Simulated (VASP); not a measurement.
All values below come from modified Becke-Johnson potential (mBJ), VASP's PBE PAW potentials (set 64) (plane waves; VASP).

A VASP calculation is set up with these files.

### KPOINTS
```
Automatic mesh
0
Gamma
7 7 5
0 0 0
```

**INCAR**
```
ALGO=Normal
EDIFF=1E-6
ENCUT=400
ISIF=0
ISMEAR=0
LASPH=.True.
LCHARG=.False.
LMAXMIX=6
LMIXTAU=.True.
LORBIT=11
LREAL=.False.
LWAVE=.False.
METAGGA=MBJ
NELM=200
PREC=Accurate
SIGMA=0.05
SYSTEM=HgTe
```

**KPOINTS_OPT**
```
k-points along high-symmetry lines
15
Line-mode
Reciprocal
  0.000000   0.000000   0.000000 ! GAMMA
  0.500000   0.500000   0.000000 ! S

  0.000000   0.000000   0.000000 ! GAMMA
  0.000000   0.000000   0.500000 ! Z

  0.000000   0.000000   0.000000 ! GAMMA
  0.500000   0.000000   0.000000 ! X

  0.000000   0.000000   0.000000 ! GAMMA
  0.000000   0.500000   0.000000 ! Y

  0.000000   0.000000   0.000000 ! GAMMA
  0.500000   0.000000   0.500000 ! U

  0.000000   0.000000   0.000000 ! GAMMA
  0.000000   0.500000   0.500000 ! T

  0.500000   0.500000   0.000000 ! S
  0.500000   0.500000   0.500000 ! R

  0.000000   0.000000   0.500000 ! Z
  0.500000   0.500000   0.500000 ! R
```

**POSCAR**
```
HgTe
1
    4.5180791942     0.0000000000     0.0000000000
    0.0000000000     4.5180791942     0.0000000000
    0.0000000000     0.0000000000     6.6887862805
Hg Te
2 2
Direct
  0.0000000000   0.0000000000   0.0000000000
  0.5000000000   0.5000000000   0.5000000000
  0.5000000000   0.0000000000   0.2500000000
  0.0000000000   0.5000000000   0.7500000000
```

POTCAR, in this order: Hg Te (PBE.64 set). Program: vasp_std. Read from the step before: WAVECAR.

The run wrote:

### OUTCAR
```
 ion  position               nearest neighbor table
   1  0.000  0.000  0.000-   3 2.81   4 2.81   4 2.81   3 2.81
   2  0.500  0.500  0.500-   3 2.81   4 2.81   3 2.81   4 2.81
   3  0.500  0.000  0.250-   1 2.81   2 2.81   2 2.81   1 2.81
   4  0.000  0.500  0.750-   1 2.81   2 2.81   1 2.81   2 2.81
  LATTYP: Found a simple tetragonal cell.
 ALAT       =     4.5180791942
 C/A-ratio  =     1.4804491008
 Subroutine PRICEL returns following result:
  LATTYP: Found a body centered tetragonal cell.
 ALAT       =     4.5180791942
 C/A-ratio  =     1.4804491008
 Subroutine GETGRP returns: Found  8 space group operations
The static configuration has the point symmetry D_2d.
The dynamic configuration has the point symmetry D_2d.
 Subroutine INISYM returns: Found  8 space group operations
 Subroutine IBZKPT returns following result:
 Found     30 irreducible k-points:

 Following reciprocal coordinates:
            Coordinates               Weight
  0.000000  0.000000  0.000000      1.000000
  0.142857  0.000000  0.000000      4.000000
  0.285714  0.000000  0.000000      4.000000
  0.428571  0.000000  0.000000      4.000000
...
```

File OSZICAR:
```
       N       E                     dE             d eps       ncg     rms          rms(c)
DAV:   1     0.277808575025E+04    0.27781E+04   -0.26493E+00  1320   0.162E+01    0.575E+00
DAV:   2     0.277818836596E+04    0.10262E+00   -0.16268E+00  1320   0.728E+00    0.423E+00
DAV:   3     0.277842418546E+04    0.23582E+00   -0.17059E-01  1464   0.260E+00    0.343E+00
DAV:   4     0.277909940700E+04    0.67522E+00   -0.93592E-01  1332   0.715E+00    0.271E+00
DAV:   5     0.277890542625E+04   -0.19398E+00   -0.54002E-01  1320   0.587E+00    0.122E+00
DAV:   6     0.277909452649E+04    0.18910E+00   -0.18645E-02  1368   0.116E+00    0.128E-01
DAV:   7     0.277921376107E+04    0.11923E+00   -0.20527E-02  1332   0.758E-01    0.396E-01
DAV:   8     0.277918897943E+04   -0.24782E-01   -0.12836E-02  1416   0.644E-01    0.991E-02
DAV:   9     0.277922272906E+04    0.33750E-01   -0.19883E-03  1338   0.258E-01    0.549E-02
DAV:  10     0.277919506635E+04   -0.27663E-01   -0.66809E-04  1368   0.211E-01    0.141E-01
DAV:  11     0.277920893267E+04    0.13866E-01   -0.27809E-04  1332   0.151E-01    0.507E-02
DAV:  12     0.277921691124E+04    0.79786E-02   -0.94783E-05  1392   0.649E-02    0.214E-02
DAV:  13     0.277922012786E+04    0.32166E-02   -0.12878E-05  1524   0.222E-02    0.139E-02
DAV:  14     0.277921860472E+04   -0.15231E-02   -0.27246E-06  1116   0.146E-02    0.164E-02
DAV:  15     0.277922086374E+04    0.22590E-02   -0.22314E-06  1064   0.105E-02    0.248E-03
DAV:  16     0.277922211107E+04    0.12473E-02   -0.15875E-06   852   0.108E-02    0.522E-03
DAV:  17     0.277922226833E+04    0.15725E-03   -0.66764E-07   684   0.478E-03    0.317E-03
DAV:  18     0.277922225794E+04   -0.10384E-04   -0.51571E-08   666   0.127E-03    0.269E-03
DAV:  19     0.277922177180E+04   -0.48614E-03   -0.12218E-07   660   0.351E-03    0.615E-04
DAV:  20     0.277922189535E+04    0.12354E-03   -0.19418E-07   660   0.286E-03    0.148E-03
DAV:  21     0.277922169350E+04   -0.20185E-03   -0.34107E-08   660   0.130E-03    0.574E-04
DAV:  22     0.277922165670E+04   -0.36792E-04   -0.83170E-09   660   0.740E-04    0.640E-04
DAV:  23     0.277922165114E+04   -0.55605E-05   -0.86120E-10   660   0.180E-04    0.602E-04
DAV:  24     0.277922164321E+04   -0.79371E-05   -0.78491E-09   660   0.706E-04    0.545E-04
DAV:  25     0.277922160102E+04   -0.42189E-04   -0.20109E-09   660   0.378E-04    0.218E-04
DAV:  26     0.277922156056E+04   -0.40459E-04   -0.82199E-10   660   0.195E-04    0.652E-05
DAV:  27     0.277922154452E+04   -0.16040E-04   -0.37622E-10   660   0.169E-04    0.464E-05
DAV:  28     0.277922154481E+04    0.28782E-06   -0.12559E-10   660   0.713E-05
   1 F= 0.27792215E+04 E0= 0.27792217E+04  d E =-.331403E-03
       N       E                     dE             ncg
       N       E                     dE             ncg
       N       E                     dE             ncg
       N       E                     dE             ncg
```

OUTCAR:
```
------------------------ aborting loop because EDIFF is reached ----------------------------------------
  volume of cell :      136.54
      direct lattice vectors                 reciprocal lattice vectors
     4.518079194  0.000000000  0.000000000     0.221332995  0.000000000  0.000000000
     0.000000000  4.518079194  0.000000000     0.000000000  0.221332995  0.000000000
     0.000000000  0.000000000  6.688786280     0.000000000  0.000000000  0.149503955
 POSITION                                       TOTAL-FORCE (eV/Angst)
 -----------------------------------------------------------------------------------
      0.00000      0.00000      0.00000        -0.000000     -0.000000      0.000000
      2.25904      2.25904      3.34439         0.000000      0.000000      0.000000
      2.25904      0.00000      1.67220        -0.000000      0.000000     -0.000000
      0.00000      2.25904      5.01659         0.000000      0.000000     -0.000000
 -----------------------------------------------------------------------------------
    total drift:                                0.000000      0.000000      0.000000
  FREE ENERGIE OF THE ION-ELECTRON SYSTEM (eV)
  ---------------------------------------------------
  free  energy   TOTEN  =      2779.2215448057 eV

  energy  without entropy=     2779.2218762083  energy(sigma->0) =     2779.22171051

     CMBJ =    1.0000

     CMBJA=   -0.0120

     CMBJB=    1.0230

     CMBJE=    0.5000

    CMBJ =    1.2599

 total charge

# of ion       s       p       d       tot
------------------------------------------
    1        0.662   0.383   9.337  10.382
    2        0.662   0.383   9.337  10.382
    3        1.357   2.079   0.034   3.470
    4        1.357   2.079   0.034   3.470
--------------------------------------------------
tot          4.038   4.925  18.741  27.705
```
(Selected blocks of OUTCAR.)

### OUTCAR
```
 val. band max:        3.2258927872   @ k =   0.0000   0.0000   0.0000

 cond. band min:       4.2722448765   @ k =   0.1429   0.0000   0.0000


 Fermi energy:         3.2337829426

 k-point     1 :       0.0000    0.0000    0.0000
  band No.  band energies     occupation
      1      -8.4914      2.00000
      2      -7.8193      2.00000
      3      -4.0980      2.00000
      4      -4.0854      2.00000
      5      -4.0854      2.00000
      6      -3.8214      2.00000
      7      -3.7683      2.00000
      8      -3.7683      2.00000
      9      -3.5619      2.00000
     10      -3.5417      2.00000
     11      -3.4914      2.00000
     12      -3.1452      2.00000
     13      -2.0195      2.00000
     14       1.2081      2.00000
     15       1.2081      2.00000
     16       3.0605      2.00000
     17       3.1862      1.82145
     18       3.2259      1.17659
     19       3.2259      1.17659
     20       5.7394      0.00000
     21       6.5020      0.00000
     22       7.8411      0.00000

 k-point     2 :       0.1429    0.0000    0.0000
  band No.  band energies     occupation
      1      -8.4287      2.00000
      2      -7.8192      2.00000
      3      -4.0778      2.00000
      4      -4.0704      2.00000
      5      -4.0520      2.00000
      6      -3.8532      2.00000
      7      -3.7853      2.00000
      8      -3.7120      2.00000
      9      -3.5569      2.00000
     10      -3.5484      2.00000
     11      -3.5048      2.00000
     12      -3.0894      2.00000
     13      -2.0198      2.00000
     14       0.8741      2.00000
     15       1.3307      2.00000
     16       1.8647      2.00000
     17       2.7776      2.00000
     18       3.1625      1.95634
     19       4.2722      0.00000
     20       5.9444      0.00000
     21       7.0219      0.00000
     22       7.6725      0.00000

 k-point     3 :       0.2857    0.0000    0.0000
  band No.  band energies     occupation
      1      -8.2654      2.00000
...
```

mBJ is a potential without an energy functional, so only the levels count. Unless said otherwise, spin-orbit coupling is left out, though it shifts the bands of the heavy elements here.

The compound is HgTe in the zinc blende structure. This cell is a film held at an in-plane strain of -2 % and -2 %. It has no gap: bands 18 and 19 touch at Γ at the Fermi level, both partly filled. The band edges that VASP prints count both as valence bands, so their difference is not a band gap.
